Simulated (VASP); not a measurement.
These are LDA (Ceperley-Alder, Perdew-Zunger), VASP's LDA PAW potentials (set 64) (plane waves; VASP) values and carry that method's errors.

Gaps are without spin-orbit coupling.

Q: Order these relaxed crystals by band gap, smallest first: Sr2HN, R-3m (166); MgBr2, P-3m1 (164); BaCd2P2, P-3m1 (164); MgS, Fm-3m (225).

A: BaCd2P2, P-3m1 (164) (0.67 eV), Sr2HN, R-3m (166) (1.71 eV), MgS, Fm-3m (225) (2.66 eV), MgBr2, P-3m1 (164) (4.17 eV)
